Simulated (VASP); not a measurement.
VASP runs on RbBr (rock salt) share one base input (PBE GGA, plane waves, VASP's PBE PAW potentials (set 64)) and change the settings named in each case.

INCAR:
```
NELM = 100   ! most electronic steps
PREC = Accurate
LWAVE = .False.
GGA = PE   ! PBE
ISMEAR = 0   ! Gaussian
LMAXMIX = 4
SYSTEM = RbBr
LASPH = .True.   ! aspherical one-centre terms
SIGMA = 0.05   ! width (eV)
LCHARG = .False.
LREAL = .False.   ! projection in real space or not
EDIFF = 1E-6
ENCUT = 400   ! plane-wave cut-off (eV)
ISIF = 2   ! forces and stress, cell fixed
ALGO = Normal   ! blocked Davidson
```

### KPOINTS
```
Automatic mesh
0
Gamma
6 6 6
0 0 0
```

File POSCAR:
```
RbBr
1
    0.0000000000     3.5139000000     3.5139000000
    3.5139000000     0.0000000000     3.5139000000
    3.5139000000     3.5139000000     0.0000000000
Rb Br
1 1
Direct
  0.0000000000   0.0000000000   0.0000000000
  0.5000000000   0.5000000000   0.5000000000
```

POTCAR, in this order: Rb_sv Br (PBE.64 set). Program: vasp_std.

```tsv
change	E (eV/atom)	−TS (eV)
base run	-3.0577	0.0000
ISMEAR = -1, SIGMA = 0.2	-3.0577	0.0000
SIGMA = 0.01	-3.0577	0.0000
ISMEAR = 2, SIGMA = 0.02	-3.0577	0.0000
ISMEAR = 2, SIGMA = 0.1	-3.0577	0.0005
ISMEAR = -1, SIGMA = 0.3	-3.0574	-0.0014
ISMEAR = 2	-3.0577	0.0000
ISMEAR = -5, SIGMA removed	-3.0577	0.0000
ISMEAR = -4, SIGMA removed	-3.0577	0.0000
```

The compound is RbBr in the rock salt structure. The cell was not relaxed at this level.
